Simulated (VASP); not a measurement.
Relaxed, unreconstructed slabs of Nb (bcc). These are PBE GGA, VASP's PBE PAW potentials (set 64) (plane waves; VASP 6.6.1) values and carry that method's errors.

Slab and bulk use different k-meshes, so the surface energy is good to a few per cent at best.

Question: Order the faces (110) [6 atoms], (100) [6 atoms], (111) [10 atoms] by surface energy, lowest first, and say whether each step in the order is larger than the error.

Answer: (110) [6 atoms] (2.10 J/m²), (100) [6 atoms] (2.33 J/m²), (111) [10 atoms] (2.40 J/m²). (110) is clearly the lowest. (100) and (111) differ by no more than the few per cent of error, so their order isn't settled by these runs.

Question: And what are their work functions?

Answer: (110) [6 atoms] 4.46 eV, (100) [6 atoms] 3.54 eV, (111) [10 atoms] 3.79 eV.

Runs of the series that failed, ran out of time, didn't relax or are held back are left out, and each face is given by its thickest slab.

The cell is a thin slab with vacuum, built from Nb (bcc).
